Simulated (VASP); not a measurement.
# LiGa3 (Pm-3m) in VASP: notebook

The runs below take LiGa3 through relaxation of cell and atoms, with PBEsol+D4.

All numbers are computed with VASP 6.6.1; they aren't measurements. Logs are shortened: lines on timing, memory, paths and dates and some standing lists are left out, and cuts for length are marked.

**1. The cell of the first run**

The structure is cubic, space group Pm-3m (No. 221). The conventional cell has a = 4.070 Å, b = 4.070 Å, c = 4.070 Å, α = 90.00°, β = 90.00°, γ = 90.00°. Li (site symmetry m-3m) has 12 Ga at 2.88 Å within 3.8 Å. Within 3.8 Å of Ga (site symmetry 4/mmm) lie 4 Li at 2.88 Å and 8 Ga at 2.88 Å.

**2. Relaxation of cell and atoms, PBEsol+D4**

Contents of INCAR:

```
SYSTEM = LiGa3
  PREC = Accurate
  ENCUT = 600
  EDIFF = 1E-6
  ISMEAR = 0
  SIGMA = 0.05
  LREAL = .False.
  LASPH = .True.
  NELM = 60
  ALGO = Normal
  ISIF = 3
  LWAVE = .False.
  LCHARG = .False.
  GGA = PS
  IVDW = 13
  IBRION = 2
  NSW = 80
  EDIFFG = -0.02
```

Contents of KPOINTS:

```
regular mesh
0
Gamma
  6 6 6
  0 0 0
```

Contents of POSCAR:

```
LiGa3
1.0
    4.0700000000      0.0000000000      0.0000000000
    0.0000000000      4.0700000000      0.0000000000
    0.0000000000      0.0000000000      4.0700000000
Li Ga
1 3
Direct
    0.0000000000      0.0000000000      0.0000000000
    0.0000000000      0.5000000000      0.5000000000
    0.5000000000      0.0000000000      0.5000000000
    0.5000000000      0.5000000000      0.0000000000
```

Potentials or basis: VASP PAW PBE potentials, release 64 (Li_sv, Ga_d).

Launch:

```console
$ cat potpaw_PBE.64/Li_sv/POTCAR potpaw_PBE.64/Ga_d/POTCAR > POTCAR
$ mpirun -np 1 vasp_std > vasp.out
```

OUTCAR:

```text
SYSTEM = LiGa3
   PREC = Accurate
   ENCUT = 600
   EDIFF = 1E-6
   ISMEAR = 0
   LREAL = .False.
   LASPH = .True.
   NELM = 60
   ISIF = 3
   GGA = PS
   IVDW = 13
   IBRION = 2
   NSW = 80
   EDIFFG = -0.02

 ion  position               nearest neighbor table
   1  0.000  0.000  0.000-
   2  0.000  0.500  0.500-   3 2.88   4 2.88   4 2.88   3 2.88   3 2.88   4 2.88   4 2.88   3 2.88

   3  0.500  0.000  0.500-   2 2.88   4 2.88   4 2.88   2 2.88   4 2.88   4 2.88   2 2.88   2 2.88

   4  0.500  0.500  0.000-   2 2.88   3 2.88   2 2.88   3 2.88   3 2.88   3 2.88   2 2.88   2 2.88

  LATTYP: Found a simple cubic cell.
 ALAT       =     4.0700000000

  Lattice vectors:

 A1 = (   4.0700000000,   0.0000000000,   0.0000000000)
 A2 = (   0.0000000000,   4.0700000000,   0.0000000000)
 A3 = (   0.0000000000,   0.0000000000,   4.0700000000)

Analysis of symmetry for initial positions (statically):
=====================================================================
 Subroutine PRICEL returns:
 Original cell was already a primitive cell.

 Routine SETGRP: Setting up the symmetry group for a
 simple cubic supercell.

 Subroutine GETGRP returns: Found 48 space group operations
 (whereof 48 operations were pure point group operations)
 out of a pool of 48 trial point group operations.

The static configuration has the point symmetry O_h .

Analysis of symmetry for dynamics (positions and initial velocities):
=====================================================================
 Subroutine PRICEL returns:
 Original cell was already a primitive cell.

 Routine SETGRP: Setting up the symmetry group for a
 simple cubic supercell.

 Subroutine GETGRP returns: Found 48 space group operations
 (whereof 48 operations were pure point group operations)
 out of a pool of 48 trial point group operations.

The dynamic configuration has the point symmetry O_h .

 Subroutine INISYM returns: Found 48 space group operations
 (whereof 48 operations are pure point group operations),
 and found     1 'primitive' translations

----------------------------------------------------------------------------------------

                                     Primitive cell

  volume of cell :      67.4191

  direct lattice vectors                    reciprocal lattice vectors
     4.070000000  0.000000000  0.000000000     0.245700246  0.000000000  0.000000000
     0.000000000  4.070000000  0.000000000     0.000000000  0.245700246  0.000000000
     0.000000000  0.000000000  4.070000000     0.000000000  0.000000000  0.245700246

  length of vectors
     4.070000000  4.070000000  4.070000000     0.245700246  0.245700246  0.245700246

  position of ions in fractional coordinates (direct lattice)
     0.000000000  0.000000000  0.000000000
     0.000000000  0.500000000  0.500000000
     0.500000000  0.000000000  0.500000000
     0.500000000  0.500000000  0.000000000

  ion indices of the primitive-cell ions
   primitive index   ion index
                 1           1
                 2           2
                 3           3
                 4           4

----------------------------------------------------------------------------------------

 KPOINTS: regular mesh

Automatic generation of k-mesh.
 Grid dimensions read from file:
 generate k-points for:    6    6    6

 Generating k-lattice:

  Cartesian coordinates                     Fractional coordinates (reciprocal lattice)
     0.040950041  0.000000000  0.000000000     0.166666667  0.000000000  0.000000000
     0.000000000  0.040950041  0.000000000     0.000000000  0.166666667  0.000000000
     0.000000000  0.000000000  0.040950041     0.000000000  0.000000000  0.166666667

  Length of vectors
     0.040950041  0.040950041  0.040950041

  Shift w.r.t. Gamma in fractional coordinates (k-lattice)
     0.000000000  0.000000000  0.000000000

 Subroutine IBZKPT returns following result:
 ===========================================

 Found     20 irreducible k-points:

 Following reciprocal coordinates:
            Coordinates               Weight
  0.000000  0.000000  0.000000      1.000000
  0.166667  0.000000  0.000000      6.000000
  0.333333  0.000000  0.000000      6.000000
  0.500000  0.000000  0.000000      3.000000
  0.166667  0.166667  0.000000     12.000000
  0.333333  0.166667  0.000000     24.000000
[... 12 lines left out ...]
  0.500000  0.500000  0.333333      6.000000
  0.500000  0.500000  0.500000      1.000000
   k-points           NKPTS =     20   k-points in BZ     NKDIM =     20   number of bands    NBANDS=     25
   number of dos      NEDOS =    301   number of ions     NIONS =      4
   total plane-waves  NPLWV =  46656
   dimension x,y,z NGX =    36 NGY =   36 NGZ =   36
   dimension x,y,z NGXF=    72 NGYF=   72 NGZF=   72
   ions per type =               1   3
   NGX,Y,Z   is equivalent  to a cutoff of  14.70, 14.70, 14.70 a.u.
   NGXF,Y,Z  is equivalent  to a cutoff of  29.41, 29.41, 29.41 a.u.
 SYSTEM =  LiGa3
   PREC   = accura    normal or accurate (medium, high low for compatibility)
   ISTART =      0    job   : 0-new  1-cont  2-samecut
   ICHARG =      2    charge: 1-file 2-atom 10-const
   ISPIN  =      1    spin polarized calculation?
   LNONCOLLINEAR =      F non collinear calculations
   LSORBIT =      F    spin-orbit coupling
   LASPH  =      T    aspherical Exc in radial PAW
   ENCUT  =  600.0 eV  44.10 Ry    6.64 a.u.   8.13  8.13  8.13*2*pi/ulx,y,z
   NELM   =     60;   NELMIN=  2; NELMDL= -5     # of ELM steps
   EDIFF  = 0.1E-05   stopping-criterion for ELM
   LREAL  =      F    real-space projection
   EDIFFG = -.2E-01   stopping-criterion for IOM
   NSW    =     80    number of steps for IOM
   IBRION =      2    ionic relax: 0-MD 1-quasi-New 2-CG
   NFREE  =      1    steps in history (QN), initial steepest desc. (CG)
   ISIF   =      3    stress and relaxation
   ISYM   =      2    0-nonsym 1-usesym 2-fastsym
   POTIM  = 0.5000    time-step for ionic-motion
   TEBEG  =    0.0;   TEEND  =   0.0 temperature during run
   PSTRESS=    0.0 pullay stress
   NELECT =      42.0000    total number of electrons
   NUPDOWN=      -1.0000    fix difference up-down
   EMIN   =  10.00;   EMAX   =-10.00  energy-range for DOS
   EFERMI =   0.00;   METHOD = LEGACY
   ISMEAR =     0;   SIGMA  =   0.05  broadening in eV -4-tet -1-fermi 0-gaus
   EFERMI_NEDOS =   21; number of points for ismear=-14 and -15
   IALGO  =     38    algorithm
   IMIX   =      4    mixing-type and parameters
     AMIX     =   0.40;   BMIX     =  1.00
     AMIX_MAG =   1.60;   BMIX_MAG =  1.00
  volume/ion in A,a.u.               =      16.85       113.74
  Fermi-wavevector in a.u.,A,eV,Ry     =   1.398181  2.642180 26.598182  1.954911
  Thomas-Fermi vector in A             =   2.521365
   LORBIT       =      0    0 simple, 1 ext, 2 COOP (PROOUT), +10 PAW based schemes
   GGA     = PS    functional components
   LHFCALC =     F    Hartree Fock is set to
   AEXX    =    0.0000 exact exchange contribution
   IVDW    =    13    specifies the selected vdW correction
   LEPSILON=     F    determine dielectric tensor
   LRPA    =     F    only Hartree local field effects (RPA)
 conjugate gradient relaxation of ions
 non-spin polarized calculation
 Gauss-broadening in eV      SIGMA  =   0.05
  energy-cutoff  :      600.00
  volume of cell :       67.42
 maximum number of plane-waves:      2301
 NGX is ok and might be reduce to    36
   NGX = 17   NGY = 17   NGZ = 17

--------------------------------------- Ionic step        1  -------------------------------------------

 number of electron      42.0000011 magnetization

 Free energy of the ion-electron system (eV)
  ---------------------------------------------------
  ext. energy  EPLUGINS =         0.00000000
  ---------------------------------------------------
  free energy    TOTEN  =       -12.68067862 eV

  energy without entropy =      -12.67296393  energy(sigma->0) =      -12.67682127

------------------------ aborting loop because EDIFF is reached ----------------------------------------

  DFT-D4 for vdW energy calculation

  Edisp (eV):   -0.80410

  FORCE on cell =-STRESS in cart. coord.  units (eV):
  Direction    XX          YY          ZZ          XY          YZ          ZX
  --------------------------------------------------------------------------------------
  -------------------------------------------------------------------------------------
  Total      -1.78667    -1.78667    -1.78667    -0.00000    -0.00000    -0.00000
  in kB     -42.45917   -42.45917   -42.45917    -0.00000    -0.00000    -0.00000
  external pressure =      -42.46 kB  Pullay stress =        0.00 kB

 VOLUME and BASIS-vectors are now :
 -----------------------------------------------------------------------------
  energy-cutoff  :      600.00
  volume of cell :       67.42
      direct lattice vectors                 reciprocal lattice vectors
     4.070000000  0.000000000  0.000000000     0.245700246  0.000000000  0.000000000
     0.000000000  4.070000000  0.000000000     0.000000000  0.245700246  0.000000000
     0.000000000  0.000000000  4.070000000     0.000000000  0.000000000  0.245700246

 POSITION                                       TOTAL-FORCE (eV/Angst)
 -----------------------------------------------------------------------------------
      0.00000      0.00000      0.00000         0.000000      0.000000      0.000000
      0.00000      2.03500      2.03500         0.000000      0.000000      0.000000
      2.03500      0.00000      2.03500         0.000000      0.000000      0.000000
      2.03500      2.03500      0.00000         0.000000      0.000000      0.000000
 -----------------------------------------------------------------------------------
    total drift:                                0.000000      0.000000      0.000000
[... 67 lines left out ...]
 VOLUME and BASIS-vectors are now :
 -----------------------------------------------------------------------------
  energy-cutoff  :      600.00
  volume of cell :       62.00
      direct lattice vectors                 reciprocal lattice vectors
     3.957814185  0.000000000 -0.000000000     0.252664717  0.000000000  0.000000000
    -0.000000000  3.957814185  0.000000000     0.000000000  0.252664717  0.000000000
    -0.000000000 -0.000000000  3.957814185     0.000000000 -0.000000000  0.252664717

 POSITION                                       TOTAL-FORCE (eV/Angst)
 -----------------------------------------------------------------------------------
      0.00000      0.00000      0.00000         0.000000      0.000000      0.000000
     -0.00000      1.97891      1.97891        -0.000000     -0.000000      0.000000
      1.97891     -0.00000      1.97891         0.000000     -0.000000      0.000000
      1.97891      1.97891     -0.00000         0.000000      0.000000      0.000000
 -----------------------------------------------------------------------------------
    total drift:                                0.000000      0.000000      0.000000

  FREE ENERGIE OF THE ION-ELECTRON SYSTEM (eV)
  ---------------------------------------------------
  free  energy   TOTEN  =       -13.5610191268 eV

  energy  without entropy=      -13.5536902626  energy(sigma->0) =      -13.55735469

--------------------------------------- Ionic step        4  -------------------------------------------

 number of electron      41.9999972 magnetization

 Free energy of the ion-electron system (eV)
  ---------------------------------------------------
  ext. energy  EPLUGINS =         0.00000000
  ---------------------------------------------------
  free energy    TOTEN  =       -12.69340430 eV

  energy without entropy =      -12.68610442  energy(sigma->0) =      -12.68975436

 E-fermi :   5.8557     XC(G=0): -11.1156

 val. band max:        5.8275078433   @ k =   0.3333   0.1667   0.1667
 cond. band min:       5.8602096811   @ k =   0.5000   0.1667   0.1667
 fundamental gap:      0.0327018378
 Fermi energy:         5.8556674379

 k-point     1 :       0.0000    0.0000    0.0000
  band No.  band energies     occupation
      1     -39.9071      2.00000
      2      -9.4175      2.00000
      3      -9.3807      2.00000
      4      -9.3807      2.00000
      5      -9.3807      2.00000
      6      -9.2359      2.00000
[... 17 lines left out ...]
     24      11.9707      0.00000
     25      11.9707      0.00000

 k-point     2 :       0.1667    0.0000    0.0000
  band No.  band energies     occupation
      1     -39.9068      2.00000
      2      -9.3880      2.00000
      3      -9.3735      2.00000
      4      -9.3502      2.00000
      5      -9.3502      2.00000
      6      -9.2296      2.00000
[... 538 lines left out ...]
 VOLUME and BASIS-vectors are now :
 -----------------------------------------------------------------------------
  energy-cutoff  :      600.00
  volume of cell :       62.22
      direct lattice vectors                 reciprocal lattice vectors
     3.962465902  0.000000000 -0.000000000     0.252368102  0.000000000  0.000000000
    -0.000000000  3.962465902  0.000000000     0.000000000  0.252368102  0.000000000
    -0.000000000 -0.000000000  3.962465902     0.000000000 -0.000000000  0.252368102

 POSITION                                       TOTAL-FORCE (eV/Angst)
 -----------------------------------------------------------------------------------
      0.00000      0.00000      0.00000         0.000000      0.000000      0.000000
     -0.00000      1.98123      1.98123        -0.000000     -0.000000      0.000000
      1.98123     -0.00000      1.98123         0.000000     -0.000000      0.000000
      1.98123      1.98123     -0.00000         0.000000      0.000000      0.000000
 -----------------------------------------------------------------------------------
    total drift:                                0.000000      0.000000      0.000000

  FREE ENERGIE OF THE ION-ELECTRON SYSTEM (eV)
  ---------------------------------------------------
  free  energy   TOTEN  =       -13.5610364513 eV

  energy  without entropy=      -13.5537365787  energy(sigma->0) =      -13.55738651

 reached required accuracy - stopping structural energy minimisation
```

Wall time 68 s (1 thread of AMD EPYC 9R45 (Zen 5), shared host); peak memory 0.2 GiB.

What came out:

```yaml
Free_energy: -13.5610 eV
Relaxed_volume: 15.55 Å³/atom
Relaxed_cell: a = 3.962 Å, b = 3.962 Å, c = 3.962 Å, α = 90.00°, β = 90.00°, γ = 90.00°
Space_group_after_relaxing_to_0.05_Å: Pm-3m (No. 221)
Energy_gained_by_relaxing: 19.1 meV/atom
Ionic_steps: 4
Pressure_after_relaxing: -0.1 GPa
Band_gap_on_the_k_mesh: zero (band 21 reaches 8.23 eV, above the bottom of band 22 at 2.25 eV)
Dispersion_energy_per_atom: -0.217 eV
```

Step by step:
| step | energy change (eV) | largest force (eV/Å) | pressure (GPa) | volume (Å³) |
| --- | --- | --- | --- | --- |
| 1 | 0.0000 | 0.0000 | -4.25 | 67.42 |
| 2 | -0.0730 | 0.0000 | -1.09 | 63.15 |
| 3 | -0.0762 | 0.0000 | 0.26 | 62.00 |
| 4 | -0.0763 | 0.0000 | -0.13 | 62.22 |

Final structure:
```
CELL_PARAMETERS angstrom
3.96247 0.00000 0.00000
0.00000 3.96247 0.00000
0.00000 0.00000 3.96247
ATOMIC_POSITIONS crystal
Li 0.00000 0.00000 0.00000
Ga 0.00000 0.50000 0.50000
Ga 0.50000 0.00000 0.50000
Ga 0.50000 0.50000 0.00000
```

Caveat: the cutoff is under 1.25 times the usual one of these potentials, so pressure, stress and relaxed cells hold a basis-set (Pulay) error; the PAW data sets were made with another functional, which shifts forces and pressure a little; pairwise dispersion overbinds metals, which lowers pressure and volume.

**3. Relaxation of cell and atoms, PBEsol+D4, target pressure 15 GPa, at which the enthalpy is minimised**

Contents of INCAR:

```
SYSTEM = LiGa3
PREC = Accurate
ENCUT = 600
EDIFF = 1E-6
ISMEAR = 0
SIGMA = 0.05
LREAL = .FALSE.
LASPH = .TRUE.
NELM = 60
ALGO = Normal
ISIF = 3
LWAVE = .FALSE.
LCHARG = .FALSE.
GGA = PS
IVDW = 13
IBRION = 2
NSW = 80
EDIFFG = -0.02
PSTRESS = 150.0
```

Contents of KPOINTS:

```
Automatic mesh
0
G
  6 6 6
  0 0 0
```

POSCAR is that of step 2.

Potentials or basis: VASP PAW PBE potentials, release 64 (Li_sv, Ga_d).

Launch:

```console
$ cat potpaw_PBE.64/Li_sv/POTCAR potpaw_PBE.64/Ga_d/POTCAR > POTCAR
$ mpirun -np 1 vasp_std > vasp.out
```

It took 64 s on 1 thread of AMD EPYC 9R45 (Zen 5), shared host; peak memory 0.2 GiB.

Results (log left out):

* Free energy: -13.1788 eV
* Relaxed volume: 13.05 Å³/atom
* Relaxed cell: a = 3.737 Å, b = 3.737 Å, c = 3.737 Å, α = 90.00°, β = 90.00°, γ = 90.00°
* Space group after relaxing (to 0.05 Å): Pm-3m (No. 221)
* Energy change on relaxing (the enthalpy is what falls): +76.5 meV/atom
* Ionic steps: 3
* Pressure after relaxing: 14.9 GPa
* Band gap on the k mesh: zero (band 21 reaches 10.26 eV, above the bottom of band 22 at 3.21 eV)
* Dispersion energy per atom: -0.255 eV

The path:
```tsv
step	energy change (eV)	largest force (eV/Å)	pressure (GPa)	volume (Å³)
1	0.0000	0.0000	-4.25	67.42
2	0.6137	0.0000	22.31	49.53
3	0.3060	0.0000	14.88	52.20
```

Final structure:
```
Li Ga
1.0
     3.73718    0.00000    0.00000
     0.00000    3.73718    0.00000
     0.00000    0.00000    3.73718
Li Ga
1 3
Direct
  0.00000 0.00000 0.00000
  0.00000 0.50000 0.50000
  0.50000 0.00000 0.50000
  0.50000 0.50000 0.00000
```

Levels at points of the mesh, in eV from the Fermi level:
| k point | band 17 | band 18 | band 19 | band 20 | band 21 | band 22 | band 23 | band 24 | band 25 |
| --- | --- | --- | --- | --- | --- | --- | --- | --- | --- |
| (0.00, 0.00, 0.00) | -12.63 | -2.83 | -2.83 | -2.83 | -1.19 | -1.19 | 3.33 | 6.97 | 6.97 |
| (0.50, 0.00, 0.00) | -10.74 | -9.03 | -0.37 | -0.37 | 0.58 | 1.07 | 1.07 | 1.89 | 2.36 |
| (0.50, 0.50, 0.00) | -8.36 | -7.49 | -7.49 | -4.62 | 2.60 | 2.86 | 2.86 | 3.44 | 4.33 |
| (0.50, 0.50, 0.50) | -5.83 | -4.97 | -4.97 | -4.97 | -4.45 | -4.45 | -4.45 | 2.68 | 13.67 |

Caveat: the cutoff is under 1.25 times the usual one of these potentials, so pressure, stress and relaxed cells hold a basis-set (Pulay) error; the cell is relaxed towards a set pressure, so the enthalpy falls and the energy may rise; the volume moved by over 15 % at a fixed basis, so the end points are rough; the PAW data sets were made with another functional, which shifts forces and pressure a little; pairwise dispersion overbinds metals, which lowers pressure and volume.

(Continued in part 2 of 2.)
